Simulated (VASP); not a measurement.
A cell of ScCo (space group Pm-3m) near equilibrium:

```
CELL_PARAMETERS angstrom
      3.14226     0.00000     0.00000
      0.00000     3.14226     0.00000
      0.00000     0.00000     3.14226
ATOMIC_POSITIONS crystal
  Sc 0.50000 0.50000 0.50000
  Co 0.00000 0.00000 0.00000
```

Calculation: r2SCAN meta-GGA, VASP's PBE PAW potentials (set 64) (plane waves; VASP).

The run has a spin-polarised start.

```tsv
run	ΔE (meV/atom)	σxx	σyy	σzz	largest shear component, with its sign (GPa)	largest force (eV/Å)	moment (μB)
as it is	0.0	0.06	0.06	0.06	0.00	0.000	0.22
after one change	5.1	-3.61	-1.32	-3.61	0.00	0.000	0.21
```
Stress is in GPa, positive when the cell is compressed.

### Question
Name the change that produced these shifts.
A. biaxial strain of +1.5 % in the xz plane
B. atom 1 (Sc) moved by 0.050 Å along y
C. atom 2 (Co) moved by 0.100 Å along x
D. isotropic strain of +1.0 %

### Answer
A, biaxial strain of +1.5 % in the xz plane

The structure comes from a computed database's ScCo entry (Pm-3m); how it stands against other phases isn't given here. The cell was not relaxed at this level. The spin order is the one that the start imposed; others were not tried in this run.
